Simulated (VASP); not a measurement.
OSZICAR of a VASP run on CdSe:

File OSZICAR:
```
       N       E                     dE             d eps       ncg     rms          rms(c)
DAV:   1    -0.753271810583E+02   -0.75327E+02   -0.29407E-05  1338   0.211E-02    0.938E-03
DAV:   2    -0.753271792505E+02    0.18077E-05   -0.69022E-06  1120   0.115E-02    0.473E-03
DAV:   3    -0.753271787500E+02    0.50053E-06   -0.32105E-06   992   0.385E-03    0.209E-03
DAV:   4    -0.753271788069E+02   -0.56898E-07   -0.98040E-07   777   0.318E-03
   1 F= -.75327179E+02 E0= -.75327179E+02  d E =-.246659E-13
```

**Question.** Which electronic solver shows in the log?

**Answer.** It is blocked Davidson (ALGO = Normal, or the opening steps of other solvers). The INCAR had ALGO = Normal.

**Question.** Can the final energy be trusted as converged?

**Answer.** The run converged. It stopped with EDIFF = 1E-6, NELM = 100 (PBE GGA, plane waves, VASP's PBE PAW potentials (set 64)).

The cell is a thin slab with vacuum, built from CdSe (wurtzite): (110) face.
